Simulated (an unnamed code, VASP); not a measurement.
# Cross-check of Pb between VASP and the unnamed code, part 2 of 3

Aim: how closely do two programs agree when they are given the same cell, functional and k mesh? The cell is taken from a series of runs on this material, whose earlier steps may have relaxed, scaled, displaced or heated it; both programs get it as it stands.

VASP 6.6.1 and the unnamed code.

So far: Starting point; VASP: zone-centre phonons, PBEsol.

### Step 2. VASP: zone-centre phonons, PBEsol (continued)

Level of this step: PBEsol; plane waves and PAW (Pb_d) (VASP).

From OUTCAR (step 2):

```text
ion  position               nearest neighbor table
   1  1.000  0.000  0.144-   2 3.33   2 3.33   2 3.33
   2  0.333  0.667  0.201-   1 3.33   1 3.33   1 3.33   3 3.48   3 3.48   3 3.48
   3  0.667  0.333  0.262-   4 3.48   2 3.48   2 3.48   4 3.48   2 3.48   4 3.48
   4  1.000  0.000  0.322-   5 3.33   5 3.33   5 3.33   3 3.48   3 3.48   3 3.48
   5  0.333  0.667  0.379-   4 3.33   4 3.33   4 3.33

  LATTYP: Found a hexagonal cell.
 ALAT       =     3.5064847145
 C/A-ratio  =    13.3076396823

 Subroutine GETGRP returns: Found 12 space group operations
 (whereof  6 operations were pure point group operations)

The static configuration has the point symmetry C_3v.
 The point group associated with its full space group is D_3d.

 Found     19 irreducible k-points:

   k-points           NKPTS =     19   k-points in BZ     NKDIM =     19   number of bands    NBANDS=     43

   dimension x,y,z NGX =    28 NGY =   28 NGZ =  350
   dimension x,y,z NGXF=    56 NGYF=   56 NGZF=  700

   ENCUT  =  500.0 eV  36.75 Ry    6.06 a.u.   6.39  6.39 85.08*2*pi/ulx,y,z

   NELECT =      70.0000    total number of electrons

 k-points in reciprocal lattice and weights: Automatic mesh
   0.00000000  0.00000000  0.00000000       0.007
   0.08333333  0.00000000  0.00000000       0.042
   0.16666667  0.00000000  0.00000000       0.042
   0.25000000  0.00000000  0.00000000       0.042
   0.33333333  0.00000000  0.00000000       0.042
   0.41666667  0.00000000  0.00000000       0.042
   0.50000000  0.00000000  0.00000000       0.021
   0.08333333  0.08333333  0.00000000       0.042
   0.16666667  0.08333333  0.00000000       0.083
[...]
0.33333333  0.25000000  0.00000000       0.083
   0.33333333  0.33333333  0.00000000       0.014

 average (electrostatic) potential at core
       1 -97.5896       2 -97.5144       3 -97.6422       4 -97.5144       5 -97.5896

  Total       -0.0810577     -0.0810577     -0.0780618      0.0000000      0.0000000      0.0000000
  in kB       -0.2613708     -0.2613708     -0.2517108      0.0000000      0.0000000      0.0000000
  external PRESSURE =      -0.2581508 kB  Pullay stress =       0.0000000 kB

  energy-cutoff  :      500.00
  volume of cell :      496.88
      direct lattice vectors                 reciprocal lattice vectors
     3.506484714  0.000000000  0.000000000     0.285185900  0.164652156  0.000000000
    -1.753242357  3.036704841  0.000000000     0.000000000  0.329304313  0.000000000
     0.000000000  0.000000000 46.663035132     0.000000000  0.000000000  0.021430239

 POSITION                                       TOTAL-FORCE (eV/Angst)
 -----------------------------------------------------------------------------------
      3.50648      0.00000      6.74167         0.000000      0.000000      0.001105
     -0.00000      2.02447      9.38728        -0.000000     -0.000000     -0.000920
      1.75324      1.01223     12.21577        -0.000000      0.000000     -0.000000
      3.50648      0.00000     15.04426         0.000000      0.000000      0.000920
     -0.00000      2.02447     17.68987        -0.000000     -0.000000     -0.001105
 -----------------------------------------------------------------------------------
    total drift:                                0.000001      0.000000     -0.000224

 Eigenvectors and eigenvalues of the dynamical matrix
 ----------------------------------------------------

   1 f  =    2.542176 THz    15.972965 2PiTHz   84.797873 cm-1    10.513592 meV
             X         Y         Z           dx          dy          dz
      3.506485  0.000000  6.741671    -0.000000    0.000000    0.400206
     -0.000000  2.024470  9.387283    -0.000000   -0.000000   -0.545638
      1.753242  1.012235 12.215770    -0.000000    0.000000    0.290220
      3.506485  0.000000 15.044257    -0.000000   -0.000000   -0.545638
     -0.000000  2.024470 17.689869    -0.000000   -0.000000    0.400206

   2 f  =    2.328654 THz    14.631365 2PiTHz   77.675541 cm-1     9.630535 meV
             X         Y         Z           dx          dy          dz
      3.506485  0.000000  6.741671    -0.000000    0.000000    0.421744
     -0.000000  2.024470  9.387283    -0.000000   -0.000000   -0.567566
      1.753242  1.012235 12.215770    -0.000000    0.000000    0.000000
      3.506485  0.000000 15.044257     0.000000   -0.000000    0.567566
     -0.000000  2.024470 17.689869    -0.000000   -0.000000   -0.421744

   3 f  =    1.635246 THz    10.274557 2PiTHz   54.545952 cm-1     6.762833 meV
             X         Y         Z           dx          dy          dz
      3.506485  0.000000  6.741671    -0.000000    0.000000    0.375138
     -0.000000  2.024470  9.387283     0.000000   -0.000000    0.050518
      1.753242  1.012235 12.215770    -0.000000    0.000000   -0.844653
      3.506485  0.000000 15.044257     0.000000   -0.000000    0.050518
     -0.000000  2.024470 17.689869    -0.000000    0.000000    0.375138

   4 f  =    1.199406 THz     7.536092 2PiTHz   40.007887 cm-1     4.960344 meV
             X         Y         Z           dx          dy          dz
      3.506485  0.000000  6.741671    -0.118634    0.332613    0.000000
     -0.000000  2.024470  9.387283     0.182750   -0.512373    0.000000
      1.753242  1.012235 12.215770    -0.133848    0.375267    0.000000
      3.506485  0.000000 15.044257     0.182750   -0.512373    0.000000
     -0.000000  2.024470 17.689869    -0.118634    0.332613   -0.000000

   5 f  =    1.199406 THz     7.536092 2PiTHz   40.007887 cm-1     4.960344 meV
             X         Y         Z           dx          dy          dz
      3.506485  0.000000  6.741671     0.332613    0.118634    0.000000
     -0.000000  2.024470  9.387283    -0.512373   -0.182750    0.000000
      1.753242  1.012235 12.215770     0.375267    0.133848    0.000000
      3.506485  0.000000 15.044257    -0.512373   -0.182750    0.000000
     -0.000000  2.024470 17.689869     0.332613    0.118634   -0.000000

   6 f  =    1.120242 THz     7.038688 2PiTHz   37.367250 cm-1     4.632947 meV
             X         Y         Z           dx          dy          dz
      3.506485  0.000000  6.741671     0.154577   -0.433379    0.000000
     -0.000000  2.024470  9.387283    -0.180379    0.505720    0.000000
      1.753242  1.012235 12.215770     0.000000   -0.000000    0.000000
      3.506485  0.000000 15.044257     0.180379   -0.505720   -0.000000
     -0.000000  2.024470 17.689869    -0.154577    0.433379   -0.000000

   7 f  =    1.120242 THz     7.038688 2PiTHz   37.367250 cm-1     4.632947 meV
             X         Y         Z           dx          dy          dz
      3.506485  0.000000  6.741671    -0.433379   -0.154577    0.000000
     -0.000000  2.024470  9.387283     0.505720    0.180379    0.000000
      1.753242  1.012235 12.215770    -0.000000    0.000000   -0.000000
      3.506485  0.000000 15.044257    -0.505720   -0.180379   -0.000000
     -0.000000  2.024470 17.689869     0.433379    0.154577   -0.000000

   8 f  =    0.937016 THz     5.887445 2PiTHz   31.255486 cm-1     3.875185 meV
             X         Y         Z           dx          dy          dz
      3.506485  0.000000  6.741671    -0.000000   -0.000000   -0.567566
     -0.000000  2.024470  9.387283     0.000000    0.000000   -0.421744
      1.753242  1.012235 12.215770     0.000000    0.000000   -0.000000
      3.506485  0.000000 15.044257    -0.000000   -0.000000    0.421744
     -0.000000  2.024470 17.689869     0.000000    0.000000    0.567566

   9 f  =    0.747319 THz     4.695542 2PiTHz   24.927868 cm-1     3.090660 meV
             X         Y         Z           dx          dy          dz
      3.506485  0.000000  6.741671    -0.144391    0.404814    0.000000
     -0.000000  2.024470  9.387283     0.003939   -0.011043    0.000000
      1.753242  1.012235 12.215770     0.266714   -0.747758    0.000000
      3.506485  0.000000 15.044257     0.003939   -0.011043    0.000000
     -0.000000  2.024470 17.689869    -0.144391    0.404814    0.000000

  10 f  =    0.747319 THz     4.695542 2PiTHz   24.927868 cm-1     3.090660 meV
             X         Y         Z           dx          dy          dz
      3.506485  0.000000  6.741671    -0.404814   -0.144391   -0.000000
     -0.000000  2.024470  9.387283     0.011043    0.003939   -0.000000
      1.753242  1.012235 12.215770     0.747758    0.266714    0.000000
      3.506485  0.000000 15.044257     0.011043    0.003939   -0.000000
     -0.000000  2.024470 17.689869    -0.404814   -0.144391   -0.000000

  11 f  =    0.318282 THz     1.999826 2PiTHz   10.616752 cm-1     1.316309 meV
             X         Y         Z           dx          dy          dz
      3.506485  0.000000  6.741671    -0.180380    0.505719   -0.000000
     -0.000000  2.024470  9.387283    -0.154577    0.433379   -0.000000
      1.753242  1.012235 12.215770    -0.000000   -0.000000   -0.000000
      3.506485  0.000000 15.044257     0.154577   -0.433379   -0.000000
     -0.000000  2.024470 17.689869     0.180380   -0.505719   -0.000000

  12 f  =    0.318282 THz     1.999826 2PiTHz   10.616752 cm-1     1.316309 meV
             X         Y         Z           dx          dy          dz
      3.506485  0.000000  6.741671    -0.505719   -0.180380    0.000000
     -0.000000  2.024470  9.387283    -0.433379   -0.154577    0.000000
      1.753242  1.012235 12.215770    -0.000000    0.000000    0.000000
      3.506485  0.000000 15.044257     0.433379    0.154577    0.000000
     -0.000000  2.024470 17.689869     0.505719    0.180380    0.000000

  13 f/i=    0.004924 THz     0.030937 2PiTHz    0.164239 cm-1     0.020363 meV
             X         Y         Z           dx          dy          dz
      3.506485  0.000000  6.741671    -0.000000   -0.000000   -0.446214
     -0.000000  2.024470  9.387283    -0.000000   -0.000000   -0.446908
      1.753242  1.012235 12.215770    -0.000000   -0.000000   -0.449814
      3.506485  0.000000 15.044257    -0.000000   -0.000000   -0.446908
     -0.000000  2.024470 17.689869    -0.000000   -0.000000   -0.446214

  14 f/i=    0.016728 THz     0.105102 2PiTHz    0.557970 cm-1     0.069179 meV
             X         Y         Z           dx          dy          dz
      3.506485  0.000000  6.741671    -0.409331   -0.151722    0.000000
     -0.000000  2.024470  9.387283    -0.423443   -0.156953    0.000000
      1.753242  1.012235 12.215770    -0.430692   -0.159640    0.000000
      3.506485  0.000000 15.044257    -0.423443   -0.156953    0.000000
     -0.000000  2.024470 17.689869    -0.409331   -0.151722    0.000000

  15 f/i=    0.016728 THz     0.105102 2PiTHz    0.557970 cm-1     0.069179 meV
             X         Y         Z           dx          dy          dz
      3.506485  0.000000  6.741671    -0.151722    0.409331   -0.000000
     -0.000000  2.024470  9.387283    -0.156953    0.423443   -0.000000
      1.753242  1.012235 12.215770    -0.159640    0.430692   -0.000000
      3.506485  0.000000 15.044257    -0.156953    0.423443   -0.000000
     -0.000000  2.024470 17.689869    -0.151722    0.409331   -0.000000

 ELASTIC MODULI CONTR FROM IONIC RELAXATION (kBar)
 Direction    XX          YY          ZZ          XY          YZ          ZX
 --------------------------------------------------------------------------------
 XX         -53.0383    -26.8900    -86.4310      0.0000     10.0252     -0.0000
 YY         -26.8900    -53.0383    -86.4310      0.0000    -10.0252      0.0000
 ZZ         -86.4310    -86.4310   -189.3641      0.0000     -0.0000     -0.0000
 XY           0.0000      0.0000      0.0000    -13.0741      0.0000     11.8884
 YZ          10.0252    -10.0252     -0.0000      0.0000     -7.9903      0.0000
 ZX          -0.0000      0.0000     -0.0000     11.8884      0.0000    -56.5651
 --------------------------------------------------------------------------------
```

(Continued in part 3 of 3.)

[Lines on the potential files, build, host, timing and source positions are cut from VASP's logs without a mark.]

[Logs are printed without paths, hosts, clocks, repeated set-up lines and the standing remarks that a program may print on its own settings, such as how far it seeks lower states.]

[Hosts, paths, dates, database ids (printed as entryN), source tags and the programs' standing remarks are cut or masked in the printed files.]

[VASP runs that did not converge can be left out without a line of their own.]
